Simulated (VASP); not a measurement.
# MoSeS in VASP: relaxation of the atoms with PBEsol+D3(BJ)

Aim: the relaxation of the atoms of MoSeS with PBEsol+D3(BJ).

Everything below comes from runs of VASP 6.6.1. Logs are shortened: lines on timing, memory, paths and dates and some standing lists are left out, and cuts for length are marked.

## Step 1: The structure

The cell holds a slab with vacuum, 3 atoms: a = 3.217 Å, b = 3.217 Å, c = 25.108 Å, α = 90.00°, β = 90.00°, γ = 120.00°.

The cell was built by a generator and needn't be a form met in nature.

## Step 2: Relaxation of the atoms, PBEsol+D3(BJ)

File INCAR:

```
PREC     = Accurate       # precision mode
ENCUT    = 520            # plane-wave cutoff, eV
EDIFF    = 1E-7           # SCF threshold, eV
ISMEAR   = 0              # smearing method
SIGMA    = 0.04           # smearing width, eV
LREAL    = False          # projectors in reciprocal space
LASPH    = True           # aspherical terms in the spheres
NELM     = 120            # most SCF steps
ALGO     = Normal         # electronic algorithm
ISIF     = 2              # what is computed and relaxed
LWAVE    = False          # write WAVECAR
LCHARG   = False          # write CHGCAR
LDIPOL   = True         
IDIPOL   = 3            
DIPOL    = 0.5 0.5 0.499
GGA      = PS             # functional
IVDW     = 12             # dispersion correction
IBRION   = 2              # ionic algorithm
NSW      = 90             # ionic steps
EDIFFG   = -0.02          # ionic threshold
KPAR     = 2
```

File KPOINTS:

```
regular mesh
0
Gamma
  12 12 1
```

File POSCAR:

```
MoSeS
1.0
    1.6087444800      2.7864272000      0.0000000000
   -3.2174889600      0.0000000000      0.0000000000
    0.0000000000      0.0000000000     25.1082626300
S Mo Se
1 1 1
Direct
    0.3333330000      0.6666670000      0.4362759600
    1.0000000000      0.0000000000      0.4972120700
    0.3333330000      0.6666670000      0.5637240400
```

Potentials or basis: VASP PAW PBE potentials, release 64 (S, Mo_sv, Se).

The run is started by

```sh
$ cat potpaw_PBE.64/S/POTCAR potpaw_PBE.64/Mo_sv/POTCAR potpaw_PBE.64/Se/POTCAR > POTCAR
$ mpirun -np 2 vasp_std > vasp.out
```

OUTCAR:

```text
PREC = Accurate
   ENCUT = 520
   EDIFF = 1E-7
   ISMEAR = 0
   LREAL = False
   LASPH = True
   NELM = 120
   ISIF = 2
   GGA = PS
   IVDW = 12
   IBRION = 2
   NSW = 90
   EDIFFG = -0.02
 IVDW          = 12

 ion  position               nearest neighbor table
   1  0.333  0.667  0.436-   2 2.41   2 2.41   2 2.41
   2  0.000  0.000  0.497-   1 2.41   1 2.41   1 2.41   3 2.50   3 2.50   3 2.50
   3  0.333  0.667  0.564-   2 2.50   2 2.50   2 2.50

  LATTYP: Found a hexagonal cell.
 ALAT       =     3.2174889810
 C/A-ratio  =     7.8036825544

  Lattice vectors:

 A1 = (   1.6087444800,   2.7864272000,   0.0000000000)
 A2 = (  -3.2174889600,   0.0000000000,   0.0000000000)
 A3 = (   0.0000000000,   0.0000000000,  25.1082626300)

Analysis of symmetry for initial positions (statically):
=====================================================================
 Subroutine PRICEL returns:
 Original cell was already a primitive cell.

 Routine SETGRP: Setting up the symmetry group for a
 hexagonal supercell.

 Subroutine GETGRP returns: Found  6 space group operations
 (whereof  6 operations were pure point group operations)
 out of a pool of 24 trial point group operations.

The static configuration has the point symmetry C_3v.

Analysis of symmetry for dynamics (positions and initial velocities):
=====================================================================
 Subroutine PRICEL returns:
 Original cell was already a primitive cell.

 Routine SETGRP: Setting up the symmetry group for a
 hexagonal supercell.

 Subroutine GETGRP returns: Found  6 space group operations
 (whereof  6 operations were pure point group operations)
 out of a pool of 24 trial point group operations.

The dynamic configuration has the point symmetry C_3v.

 Subroutine INISYM returns: Found  6 space group operations
 (whereof  6 operations are pure point group operations),
 and found     1 'primitive' translations

----------------------------------------------------------------------------------------

                                     Primitive cell

  volume of cell :     225.1031

  direct lattice vectors                    reciprocal lattice vectors
     1.608744480  2.786427200  0.000000000     0.000000000  0.358882514  0.000000000
    -3.217488960  0.000000000  0.000000000    -0.310801377  0.179441257  0.000000000
     0.000000000  0.000000000 25.108262630     0.000000000  0.000000000  0.039827527

  length of vectors
     3.217488981  3.217488960 25.108262630     0.358882514  0.358882517  0.039827527

  position of ions in fractional coordinates (direct lattice)
     0.333333000  0.666667000  0.436275960
     0.000000000  0.000000000  0.497212070
     0.333333000  0.666667000  0.563724040

  ion indices of the primitive-cell ions
   primitive index   ion index
                 1           1
                 2           2
                 3           3

----------------------------------------------------------------------------------------

 KPOINTS: regular mesh

Automatic generation of k-mesh.
 Grid dimensions read from file:
 generate k-points for:   12   12    1

 Generating k-lattice:

  Cartesian coordinates                     Fractional coordinates (reciprocal lattice)
     0.000000000  0.029906876  0.000000000     0.083333333  0.000000000  0.000000000
    -0.025900115  0.014953438  0.000000000    -0.000000000  0.083333333  0.000000000
     0.000000000  0.000000000  0.039827527     0.000000000  0.000000000  1.000000000

  Length of vectors
     0.029906876  0.029906876  0.039827527

  Shift w.r.t. Gamma in fractional coordinates (k-lattice)
     0.000000000  0.000000000  0.000000000

 Subroutine IBZKPT returns following result:
 ===========================================

 Found     19 irreducible k-points:

 Following reciprocal coordinates:
            Coordinates               Weight
  0.000000  0.000000  0.000000      1.000000
  0.083333  0.000000  0.000000      6.000000
  0.166667  0.000000  0.000000      6.000000
  0.250000  0.000000  0.000000      6.000000
  0.333333  0.000000  0.000000      6.000000
  0.416667  0.000000  0.000000      6.000000
[... 11 lines left out ...]
  0.333333  0.250000  0.000000     12.000000
  0.333333  0.333333  0.000000      2.000000
   k-points           NKPTS =     19   k-points in BZ     NKDIM =     19   number of bands    NBANDS=     17
   number of dos      NEDOS =    301   number of ions     NIONS =      3
   total plane-waves  NPLWV = 110592
   dimension x,y,z NGX =    24 NGY =   24 NGZ =  192
   dimension x,y,z NGXF=    48 NGYF=   48 NGZF=  384
   ions per type =               1   1   1
   NGX,Y,Z   is equivalent  to a cutoff of  12.40, 12.40, 12.71 a.u.
   NGXF,Y,Z  is equivalent  to a cutoff of  24.80, 24.80, 25.43 a.u.
 SYSTEM =  unknown system
   PREC   = accura    normal or accurate (medium, high low for compatibility)
   ISTART =      0    job   : 0-new  1-cont  2-samecut
   ICHARG =      2    charge: 1-file 2-atom 10-const
   ISPIN  =      1    spin polarized calculation?
   LNONCOLLINEAR =      F non collinear calculations
   LSORBIT =      F    spin-orbit coupling
   LASPH  =      T    aspherical Exc in radial PAW
   ENCUT  =  520.0 eV  38.22 Ry    6.18 a.u.   5.98  5.98 46.68*2*pi/ulx,y,z
   NELM   =    120;   NELMIN=  2; NELMDL= -5     # of ELM steps
   EDIFF  = 0.1E-06   stopping-criterion for ELM
   LREAL  =      F    real-space projection
   EDIFFG = -.2E-01   stopping-criterion for IOM
   NSW    =     90    number of steps for IOM
   IBRION =      2    ionic relax: 0-MD 1-quasi-New 2-CG
   NFREE  =      1    steps in history (QN), initial steepest desc. (CG)
   ISIF   =      2    stress and relaxation
   ISYM   =      2    0-nonsym 1-usesym 2-fastsym
   POTIM  = 0.5000    time-step for ionic-motion
   TEBEG  =    0.0;   TEEND  =   0.0 temperature during run
   PSTRESS=    0.0 pullay stress
   NELECT =      26.0000    total number of electrons
   NUPDOWN=      -1.0000    fix difference up-down
   EMIN   =  10.00;   EMAX   =-10.00  energy-range for DOS
   EFERMI =   0.00;   METHOD = LEGACY
   ISMEAR =     0;   SIGMA  =   0.04  broadening in eV -4-tet -1-fermi 0-gaus
   EFERMI_NEDOS =   21; number of points for ismear=-14 and -15
   IALGO  =     38    algorithm
   IMIX   =      4    mixing-type and parameters
     AMIX     =   0.40;   BMIX     =  1.00
     AMIX_MAG =   1.60;   BMIX_MAG =  1.00
  volume/ion in A,a.u.               =      75.03       506.36
  Fermi-wavevector in a.u.,A,eV,Ry     =   0.797270  1.506622  8.648402  0.635640
  Thomas-Fermi vector in A             =   1.903955
   LORBIT       =      0    0 simple, 1 ext, 2 COOP (PROOUT), +10 PAW based schemes
   GGA     = PS    functional components
   LHFCALC =     F    Hartree Fock is set to
   AEXX    =    0.0000 exact exchange contribution
   IVDW    =    12    specifies the selected vdW correction
   LEPSILON=     F    determine dielectric tensor
   LRPA    =     F    only Hartree local field effects (RPA)
 conjugate gradient relaxation of ions
 non-spin polarized calculation
 Gauss-broadening in eV      SIGMA  =   0.04
  energy-cutoff  :      520.00
  volume of cell :      225.10
 maximum number of plane-waves:      6126
 NGX is ok and might be reduce to    24
   NGX = 11   NGY = 11   NGZ = 93

 dipolmoment           0.000000      0.000000      0.000018 electrons x Angstroem

--------------------------------------- Ionic step        1  -------------------------------------------

 number of electron      25.9999999 magnetization

 Free energy of the ion-electron system (eV)
  ---------------------------------------------------
  ext. energy  EPLUGINS =         0.00000000
  ---------------------------------------------------
  free energy    TOTEN  =       -22.47563928 eV

  energy without entropy =      -22.47563928  energy(sigma->0) =      -22.47563928

------------------------ aborting loop because EDIFF is reached ----------------------------------------

 Edisp (eV)   -0.79159

 E8    (eV) :    -0.5301

  FORCE on cell =-STRESS in cart. coord.  units (eV):
  Direction    XX          YY          ZZ          XY          YZ          ZX
  --------------------------------------------------------------------------------------
  -------------------------------------------------------------------------------------
  Total      -1.02676    -1.02676     0.24512     0.00000     0.00000     0.00000
  in kB      -7.30799    -7.30799     1.74468     0.00000     0.00000     0.00000
  external pressure =       -4.29 kB  Pullay stress =        0.00 kB
[... 104 lines left out ...]
  energy  without entropy=      -23.2718433692  energy(sigma->0) =      -23.27184337

--------------------------------------- Ionic step        4  -------------------------------------------

 number of electron      26.0000000 magnetization

 dipolmoment           0.000000      0.000000     -0.034820 electrons x Angstroem

 Free energy of the ion-electron system (eV)
  ---------------------------------------------------
  ext. energy  EPLUGINS =         0.00000000
  ---------------------------------------------------
  free energy    TOTEN  =       -22.48085118 eV

  energy without entropy =      -22.48085118  energy(sigma->0) =      -22.48085118

 E-fermi :  -2.4136     XC(G=0):  -3.1357

 val. band max:       -2.6635286737   @ k =   0.3333   0.3333   0.0000
 cond. band min:      -1.0141274722   @ k =   0.3333   0.3333   0.0000
 fundamental gap:      1.6494012014
 Fermi energy:        -2.4136016992

 k-point     1 :       0.0000    0.0000    0.0000
  band No.  band energies     occupation
      1     -63.3284      2.00000
      2     -37.5349      2.00000
      3     -37.3109      2.00000
      4     -37.3109      2.00000
      5     -16.9860      2.00000
      6     -15.6082      2.00000
[... 9 lines left out ...]
     16       0.6429      0.00000
     17       0.6429      0.00000
[... 345 lines left out ...]
      3     -37.5268      2.00000
      4     -37.4553      2.00000
      5     -14.7862      2.00000
      6     -14.5326      2.00000
[... 9 lines left out ...]
     16       0.8155      0.00000
     17       2.1773      0.00000

------------------------ aborting loop because EDIFF is reached ----------------------------------------

 vacuum level on the upper side and lower side of the slab       (xc-potential included)        -0.433         0.294

 Edisp (eV)   -0.79110

 E8    (eV) :    -0.5298

  FORCE on cell =-STRESS in cart. coord.  units (eV):
  Direction    XX          YY          ZZ          XY          YZ          ZX
  --------------------------------------------------------------------------------------
  -------------------------------------------------------------------------------------
  Total      -1.11230    -1.11230     0.00950     0.00000    -0.00000     0.00000
  in kB      -7.91686    -7.91686     0.06760     0.00000    -0.00000     0.00000
  external pressure =       -5.26 kB  Pullay stress =        0.00 kB
[... 18 lines left out ...]
  FREE ENERGIE OF THE ION-ELECTRON SYSTEM (eV)
  ---------------------------------------------------
  free  energy   TOTEN  =       -23.2719496333 eV

  energy  without entropy=      -23.2719496333  energy(sigma->0) =      -23.27194963

 reached required accuracy - stopping structural energy minimisation

 vacuum level on the upper side and lower side of the slab         2.604         3.355
```

It took 95 s on 2 MPI ranks of AMD EPYC 9R45 (Zen 5), shared host; peak memory 0.37 GiB.

What came out:

| Property | Result |
| --- | --- |
| Free energy | -23.2719 eV |
| Energy gained by relaxing | 1.6 meV/atom |
| Ionic steps | 4 |
| Largest force after relaxing | 0.009 eV/Å |
| Band gap on the k mesh | 1.65 eV, direct |
| Dispersion energy per atom | -0.264 eV |

Forces on the atoms (eV/Å):
```
S    0.000  0.000 -0.009
Mo   0.000  0.000  0.000
Se   0.000  0.000  0.009
```

The path:
```csv
step,energy change (eV),largest force (eV/Å),pressure (GPa)
1,0.0000,0.5120,-0.43
2,0.0009,0.5700,-0.52
3,-0.0046,0.0489,-0.48
4,-0.0047,0.0090,-0.53
```

Final structure:
```cif
data_structure
_symmetry_space_group_name_H-M 'P 1'
_symmetry_Int_Tables_number 1
_cell_length_a 3.2175
_cell_length_b 3.2175
_cell_length_c 25.1083
_cell_angle_alpha 90.000
_cell_angle_beta 90.000
_cell_angle_gamma 120.000
_cell_volume 225.10
loop_
_atom_site_label
_atom_site_type_symbol
_atom_site_fract_x
_atom_site_fract_y
_atom_site_fract_z
_atom_site_occupancy
S1 S 0.33333 0.66667 0.43636 1
Mo1 Mo 0.00000 0.00000 0.49675 1
Se1 Se 0.33333 0.66667 0.56410 1
```

Caveat: the PAW data sets were made with another functional, which shifts forces and pressure a little.
